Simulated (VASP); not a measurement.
## CsPbCl3 (space group R32): computed properties

The numbers are results of PBEsol GGA, VASP's PBE PAW potentials (set 64) (plane waves; VASP), not measurements.

```
Quantity                                                                                                              Value
-----------------------------------------------  --------------------------------------------------------------------------
space group                                                                                                       R32 (155)
cell                                             a = 7.921 Å, b = 7.921 Å, c = 9.775 Å, α = 90.00°, β = 90.00°, γ = 120.00°
volume per atom                                                                                               35.41 Å³/atom
band gap (over mesh and band path)                                                                                  1.89 eV
smallest direct gap (over mesh and band path)                                                                       1.91 eV
band-edge character without spin-orbit coupling                                                  indirect, T to Γ-T at 0.91
band gap with spin-orbit coupling                                                                                   0.84 eV
density                                                                                                          4.19 g/cm³
optical Γ-point spectrum                                        25i, 15i (×2), 19 (×2), 24, 47, 49 (×2), 130, 133 (×2) cm⁻¹
```

CsPbCl₃ is taken in the trigonal space group R32, hexagonal axes (No. 155), Pearson symbol hR5. Conventional cell: a = 7.9211 Å, b = 7.9211 Å, c = 9.7753 Å, α = 90.00°, β = 90.00°, γ = 120.00°. Cs on 3b is coordinated by 12 Cl at 3.816–4.105 Å (cuboctahedral). Pb on 3a is coordinated by 6 Cl at 2.811 Å (octahedral). Cl on 9e is coordinated by 2 Pb at 2.811 Å and 4 Cs at 3.816–4.105 Å (octahedral). (Neighbours: up to the widest gap in distance over summed covalent radii, below 1.35, at either atom; cation-cation and far metal-metal contacts left out.)
(The calculation used a cell of 5 atoms; values per cell refer to that cell.)

The path is coarsely sampled, so an indirect gap can come out somewhat too large. Unless said otherwise, spin-orbit coupling is left out, though it shifts the bands of the heavy elements here.

The structure comes from a computed database's CsPbCl3 entry (R32); how it stands against other phases isn't given here. It was relaxed first. Symmetry was kept in the relaxation. The imaginary Γ-point modes (marked i) show that this structure is a saddle point, not a minimum, so the values above belong to a dynamically unstable structure.
